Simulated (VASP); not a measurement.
Computed with PBEsol GGA, VASP's PBE PAW potentials (set 64) (plane waves; VASP 6.6.1).

VASP ran on this input.

### POSCAR
```
Na2O
1.0
  0.0000000000   2.7682546430   2.7682546430
  2.7682546430   0.0000000000   2.7682546430
  2.7682546430   2.7682546430   0.0000000000
Na O
2 1
direct
  0.2500000000   0.2500000000   0.2500000000
  0.7500000000   0.7500000000   0.7500000000
  0.0000000000   0.0000000000   0.0000000000
```

INCAR:
```
LASPH = .TRUE.
NELM = 100   ! most electronic steps
ENCUT = 520
EDIFF = 1E-7
ISIF = 2
GGA = PS
LWAVE = .FALSE.
LEFG = .TRUE.
LCHARG = .TRUE.
LREAL = .FALSE.   ! projection in real space or not
LORBIT = 11
ALGO = Normal   ! blocked Davidson
SYSTEM = Na2O
NEDOS = 601   ! DOS grid
PREC = Accurate
ISMEAR = -5   ! tetrahedra, Bloechl
```

File KPOINTS:
```
Regular mesh
0
G
  8 8 8
0 0 0
```

POTCAR, in this order: Na_pv O (PBE.64 set). Program: vasp_std.

### Question
Predict the energy per atom (σ→0).

### Answer

```yaml
energy per atom (σ→0): -3.886 eV/atom
```

### OSZICAR
```
...
DAV:   9    -0.116585158468E+02    0.49761E-02   -0.11442E-02  1188   0.143E+00    0.128E-01
DAV:  10    -0.116592624435E+02   -0.74660E-03   -0.17769E-03   824   0.354E-01    0.287E-02
DAV:  11    -0.116592540031E+02    0.84404E-05   -0.10658E-04  1022   0.105E-01    0.139E-02
DAV:  12    -0.116592530300E+02    0.97307E-06   -0.13986E-05   898   0.534E-02    0.538E-03
DAV:  13    -0.116592530658E+02   -0.35759E-07   -0.25832E-06   904   0.111E-02    0.331E-03
DAV:  14    -0.116592528729E+02    0.19283E-06   -0.51273E-07   908   0.476E-03    0.469E-04
DAV:  15    -0.116592528635E+02    0.94028E-08   -0.42266E-08   442   0.161E-03
   1 F= -.11659253E+02 E0= -.11659253E+02  d E =0.000000E+00
```

The compound is Na2O in the antifluorite structure. It was relaxed first.
